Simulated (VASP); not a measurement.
# Sc5Te2Rh (a cell with a defect): single point with PBE

The system is Sc5Te2Rh (a cell with a defect).

```
Sc Rh Te
1.0
     3.97128    6.73477   -0.05967
    -3.74976    6.60687   -0.04284
    -0.00837   -0.02943    3.87942
Sc Rh Te
5 1 2
Direct
  0.23670 0.77751 0.99212
  0.74293 0.01373 0.97836
  0.00503 0.23153 0.99362
  0.38075 0.02046 0.48402
  0.02349 0.59843 0.49513
  0.99805 0.00284 0.48245
  0.31015 0.33769 0.01192
  0.68043 0.67709 0.99094
```

The cell was built by a generator and needn't be a form met in nature.

* Program: VASP 6.6.1
* Task: single point
* Functional: PBE
* Potentials or basis: VASP PAW PBE potentials, release 64 (Sc_sv, Rh_pv, Te)
* Cutoff: 520 eV
* k mesh: 2 × 2 × 4
* Occupations: fermi-dirac, width 0.1 eV
* Spin: no spin polarisation
* Dipole correction: no
* Further INCAR settings: ALGO = Fast; EDIFF = 1e-06; NBANDS = 51

| Property | Result |
| --- | --- |
| Pressure | 1.4 GPa |
| Largest force | 1.251 eV/Å |
| Band gap on the k mesh | none (metal or under the smearing width) |

Forces in eV/Å, atoms in the order of the input:
```
Sc   0.511 -0.181 -0.065
Sc  -0.032  0.741  0.116
Sc  -1.087  0.041 -0.152
Sc   0.438 -0.230  0.346
Sc  -1.202 -0.298  0.057
Rh   0.854 -0.556  0.146
Te   0.551  1.039 -0.429
Te  -0.033 -0.556 -0.020
```

Stress tensor (GPa, compression positive):
```
-0.86 -1.41  0.02
-1.41  4.45  0.20
 0.02  0.20  0.70
```

Levels at points of the mesh, in eV from the Fermi level:
```csv
k point,band 37,band 38,band 39,band 40,band 41,band 42,band 43,band 44,band 45,band 46
"(0.00, 0.00, 0.00)",-1.52,-1.36,-1.10,-0.43,0.45,0.60,0.63,0.86,1.10,1.24
"(0.50, 0.00, 0.00)",-1.56,-1.14,-0.95,-0.39,-0.07,0.53,0.68,1.00,1.06,1.19
"(0.00, 0.50, 0.00)",-1.59,-1.03,-0.87,-0.37,-0.15,0.45,0.80,1.05,1.11,1.29
"(0.50, 0.50, 0.00)",-1.45,-1.34,-0.86,-0.52,-0.05,0.59,0.70,0.87,0.88,1.19
"(0.00, 0.00, 0.50)",-2.06,-1.38,-0.49,-0.37,-0.30,-0.09,0.31,0.46,0.62,0.65
"(0.50, 0.00, 0.50)",-2.09,-1.15,-0.60,-0.40,-0.25,0.10,0.11,0.38,0.53,0.66
"(0.00, 0.50, 0.50)",-2.11,-1.03,-0.58,-0.38,-0.24,0.01,0.17,0.27,0.57,0.75
"(0.50, 0.50, 0.50)",-2.14,-0.94,-0.49,-0.36,-0.14,-0.06,0.14,0.23,0.57,0.78
```

It took 2.9 min on 1 thread of AMD EPYC 9R45 (Zen 5) (shared host), peak memory 0.34 GiB.

Caveat: the k mesh is coarse (spacing up to 0.48 Å⁻¹), so the values aren't converged. The run has no spin-orbit coupling, so splittings on Te are missing.
